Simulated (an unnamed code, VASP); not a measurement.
# ZrSeS (1T-ZrSSe, 1 layer) in two plane-wave programs, part 2 of 2

Wanted: the spread between two codes on one cell, functional and k mesh. Of the first pair: The structure shown is the start of the unnamed-code relaxation below; VASP solves that cell, so the two are compared at the walk's first step.

VASP 6.6.1 and the unnamed code.

So far: Set-up; the unnamed code: relaxation, PBE; VASP: single point, PBE, start cell, pair 1.

## 3. VASP: single point, PBE, start cell, pair 1 (continued)

Level of this step: PBE; plane waves and PAW (Se, Zr_sv, S) (VASP).

Numbers of over 12 decimals in the logs are rounded to 6 here.

From OUTCAR (step 3):

```text
ion  position               nearest neighbor table
   1  0.667  0.333  0.414-   2 2.80   2 2.80   2 2.80
   2  0.000  0.000  0.506-   3 2.64   3 2.64   3 2.64   1 2.80   1 2.80   1 2.80
   3  0.333  0.667  0.586-   2 2.64   2 2.64   2 2.64

  LATTYP: Found a hexagonal cell.
 ALAT       =     3.7400000000
 C/A-ratio  =     5.1610315508

 Subroutine GETGRP returns: Found  6 space group operations
 (whereof  6 operations were pure point group operations)

The static configuration has the point symmetry C_3v.

 Found     19 irreducible k-points:

   k-points           NKPTS =     19   k-points in BZ     NKDIM =     19   number of bands    NBANDS=     18

   dimension x,y,z NGX =    24 NGY =   24 NGZ =  126
   dimension x,y,z NGXF=    48 NGYF=   48 NGZF=  252

   ENCUT  =  400.0 eV  29.40 Ry    5.42 a.u.   6.10  6.10 31.48*2*pi/ulx,y,z

   NELECT =      24.0000    total number of electrons

 k-points in reciprocal lattice and weights: Automatic mesh
   0.00000000  0.00000000  0.00000000       0.007
   0.08333333 -0.00000000  0.00000000       0.042
   0.16666667 -0.00000000  0.00000000       0.042
   0.25000000  0.00000000  0.00000000       0.042
   0.33333333 -0.00000000  0.00000000       0.042
   0.41666667 -0.00000000  0.00000000       0.042
   0.50000000  0.00000000  0.00000000       0.021
   0.08333333  0.08333333  0.00000000       0.042
   0.16666667  0.08333333  0.00000000       0.083
[...]
0.33333333  0.25000000  0.00000000       0.083
   0.33333333  0.33333333  0.00000000       0.014

 dipolmoment           0.000000      0.000000      0.006132 electrons x Angstroem

 average (electrostatic) potential at core
       1 -59.9483       2 -87.1886       3 -93.4782

 E-fermi :  -2.3560

 k-point     1 :       0.0000    0.0000    0.0000
  band No.  band energies     occupation
    ...
      8      -4.9492      2.00000
      9      -4.9492      2.00000
     10      -3.8829      2.00000
     11      -2.5075      1.90784
     12      -2.5075      1.90784
     13      -1.3345      0.00000
     14      -1.3345      0.00000
     15      -0.9933      0.00000
     16       1.5003      0.00000
     17       1.5003      0.00000
    ...

 k-point     2 :       0.0833   -0.0000    0.0000
  band No.  band energies     occupation
    ...
      8      -5.1609      2.00000
      9      -4.9252      2.00000
     10      -3.7269      2.00000
     11      -3.0191      2.00000
     12      -2.7147      1.99847
     13      -1.3114      0.00000
     14      -1.1041      0.00000
     15      -0.8331      0.00000
     16       1.2146      0.00000
     17       1.4783      0.00000
    ...

 k-point     3 :       0.1667   -0.0000    0.0000
  band No.  band energies     occupation
    ...
      8      -5.5171      2.00000
      9      -4.8752      2.00000
     10      -4.0330      2.00000
     11      -3.4799      2.00000
     12      -3.0579      2.00000
     13      -1.4715      0.00000
     14      -0.6989      0.00000
     15      -0.5317      0.00000
     16       0.9304      0.00000
     17       1.4657      0.00000
    ...

  Total       -1.9890268     -1.9890268     -4.3144806      0.0000000      0.0000000      0.0000000
  in kB      -13.6291654    -13.6291653    -29.5635886      0.0000000      0.0000000      0.0000000
  external PRESSURE =     -18.9406398 kB  Pullay stress =       0.0000000 kB

  energy-cutoff  :      400.00
  volume of cell :      233.82
      direct lattice vectors                 reciprocal lattice vectors
     3.740000000  0.000000000  0.000000000     0.267379679  0.154371730  0.000000000
    -1.870000000  3.238935000  0.000000000     0.000000000  0.308743460  0.000000000
     0.000000000  0.000000000 19.302258000     0.000000000  0.000000000  0.051807410

 POSITION                                       TOTAL-FORCE (eV/Angst)
 -----------------------------------------------------------------------------------
      1.87000      1.07964      8.00000         0.000000      0.000000      1.282569
      0.00000      0.00000      9.77468         0.000000      0.000000      0.026108
     -0.00000      2.15929     11.30226        -0.000000      0.000000     -1.308677
 -----------------------------------------------------------------------------------
    total drift:                               -0.000000     -0.000000      0.000118

  FREE ENERGIE OF THE ION-ELECTRON SYSTEM (eV)
  ---------------------------------------------------
  free  energy   TOTEN  =       -20.3384720158 eV

  energy  without entropy=      -20.3378143316  energy(sigma->0) =      -20.33814317

 vacuum level on the upper side and lower side of the slab         3.282         3.190

 total charge
# of ion       s       p       d       tot
------------------------------------------
    1        1.469   2.333   0.023   3.825
    2        2.160   5.999   1.370   9.529
    3        1.346   2.364   0.000   3.710
--------------------------------------------------
tot          4.975  10.696   1.393  17.064

[... 3 further parts left out ...]
```

## 4. Differences

Known differences besides the potentials themselves: the data sets hold 34 valence electrons in the unnamed code (on its default PAW (the set named soft_2) files) and 24 in VASP; the cutoff is 420 eV in the unnamed code and 400 eV in VASP. Total energies have different zeros and are not compared.

Forces (eV/Å; atoms numbered as in POSCAR):

| atom | unnamed code x, y, z | VASP x, y, z |
| --- | --- | --- |
| Se1 | 0.000, 0.000, 1.295 | 0.000, 0.000, 1.283 |
| Zr2 | 0.000, 0.000, 0.022 | 0.000, 0.000, 0.026 |
| S3 | 0.000, 0.000, -1.317 | 0.000, 0.000, -1.309 |

The forces differ by 5.2 meV/Å r.m.s., which is 0.8 % of the r.m.s. force of 0.611 eV/Å (both taken over all components). Where the cell holds vacuum, a pressure given here is an average over it and none of the material.

## 5. The unnamed code: relaxation, PBE

This run makes the geometry at which the two programs are then compared.

The structure compared here is the end of the unnamed-code relaxation.

This is the run of step 2 again, met here at its other cell.

## 6. VASP: single point, PBE, cell relaxed in part, pair 2

The same cell, functional, mesh and smearing now go to VASP, with its own data sets.

The input, INCAR:

```
SYSTEM = ZrSeS
PREC = Accurate
ENCUT = 500
EDIFF = 1E-06
NELM = 120
ISMEAR = -1
SIGMA = 0.05
LREAL = .FALSE.
ALGO = Normal
GGA = PE
NBANDS = 18
LASPH = .TRUE.
LORBIT = 11
LWAVE = .FALSE.
LCHARG = .FALSE.
ISIF = 2
LDIPOL = .TRUE.
IDIPOL = 3
DIPOL = 0.5 0.5 0.502
LVHAR = .TRUE.
GGA_COMPAT = .FALSE.
EFERMI = MIDGAP
NELMDL = -8
```

The input, POSCAR:

```
ZrSeS
1.0
    3.7416767295      0.0000000000      0.0000000000
   -1.8708383647      3.2403871005      0.0000000000
    0.0000000000      0.0000000000     19.3022577800
Se Zr S
1 1 1
Direct
    0.6666666667      0.3333333333      0.4215571488
    0.0000000000      0.0000000000      0.5064664247
    0.3333333333      0.6666666667      0.5783773271
```

The input, KPOINTS:

```
Automatic mesh
0
Gamma
12 12 1
0 0 0
```

Potentials, in the order of the species: Se, Zr_sv and S (PBE family, release 64).

Launch:

```
$ mpirun -np 1 vasp_std
```

Output:

```text
[... set-up lines as in an earlier step ...]
 entering main loop
       N       E                     dE             d eps       ncg     rms          rms(c)
DAV:   1     0.204879727305E+03    0.20488E+03   -0.98723E+03   756   0.990E+02
DAV:   2    -0.791044822415E+00   -0.20567E+03   -0.20223E+03   912   0.244E+02
DAV:   3    -0.217055259203E+02   -0.20914E+02   -0.20852E+02  1228   0.752E+01
DAV:   4    -0.224241881690E+02   -0.71866E+00   -0.71765E+00   984   0.130E+01
[...]
DAV:  24    -0.205198000513E+02   -0.32966E-05   -0.10940E-07   672   0.987E-04    0.857E-04
DAV:  25    -0.205198025883E+02   -0.25370E-05   -0.10648E-07   668   0.916E-04    0.233E-04
DAV:  26    -0.205198031786E+02   -0.59030E-06   -0.23211E-08   614   0.400E-04
   1 F= -.20519803E+02 E0= -.20519790E+02  d E =-.269880E-04
```

From OUTCAR (step 6):

```text
  Total       -0.0036295     -0.0036295      0.0146921     -0.0000000      0.0000000      0.0000000
  in kB       -0.0248477     -0.0248477      0.1005824     -0.0000000      0.0000000      0.0000000
  external PRESSURE =       0.0169623 kB  Pullay stress =       0.0000000 kB

 POSITION                                       TOTAL-FORCE (eV/Angst)
 -----------------------------------------------------------------------------------
      1.87084      1.08013      8.13700         0.000000      0.000000     -0.013640
      0.00000      0.00000      9.77595        -0.000000     -0.000000      0.007185
     -0.00000      2.16026     11.16399        -0.000000      0.000000      0.006455
 -----------------------------------------------------------------------------------
    total drift:                               -0.000000      0.000000      0.000124

  FREE ENERGIE OF THE ION-ELECTRON SYSTEM (eV)
  ---------------------------------------------------
  free  energy   TOTEN  =       -20.5198031786 eV

  energy  without entropy=      -20.5197761906  energy(sigma->0) =      -20.51978968

[... 1 part as in an earlier step ...]

[... 2 further parts left out ...]
[key lines of the parts left out:]
E-fermi :  -2.3127
```

## 7. Side by side

What differs besides the data sets and the points named for the pairs above, as far as they apply: the data sets hold 34 valence electrons in the unnamed code (on its default PAW (the set named soft_2) files) and 24 in VASP; the cutoff is 420 eV in the unnamed code and 500 eV in VASP; the unnamed code's pressure holds a Pulay correction, VASP's none. Total energies have different zeros and are not compared.

Both answers:

| quantity | unnamed code | VASP | difference |
| --- | --- | --- | --- |
| pressure (GPa) | -0.01 | 0.00 | -0.01 |
| gap on the k mesh (eV) | 0.737 | 0.735 | +0.002 |

The largest component of a force difference here is 16 meV/Å. A gap on the mesh is an upper bound, since the band edges may lie between its points. Where the cell holds vacuum, a pressure given here is an average over it and none of the material.

## 8. Outcome

```json
{
 "r.m.s. force difference (single point, PBE, start cell, pair 1)": "0.85 % of the r.m.s. force",
 "difference in gap on the k mesh (single point, PBE, cell relaxed in part, pair 2)": "0.0022 eV",
 "r.m.s. force difference (single point, PBE, cell relaxed in part, pair 2)": "6.4 meV/Å"
}
```

The r.m.s. force difference is 6.4 meV/Å (single point, PBE, cell relaxed in part, pair 2), within the 12 meV/Å picked in this series as the mark of a large difference. The data sets hold unlike numbers of valence electrons (34 in the unnamed code and 24 in VASP), so part of the differences may come from the potentials. Such differences can come from data sets, numerical settings and the points named under the comparisons, not from the functional's error against experiment.

[Lines on the potential files, build, host, timing and source positions are cut from VASP's logs without a mark.]

[Logs are printed without paths, hosts, clocks, repeated set-up lines and the standing remarks that a program may print on its own settings, such as how far it seeks lower states.]

[Hosts, paths, dates, database ids (printed as entryN), source tags and the programs' standing remarks are cut or masked in the printed files.]

[VASP runs that did not converge can be left out without a line of their own.]
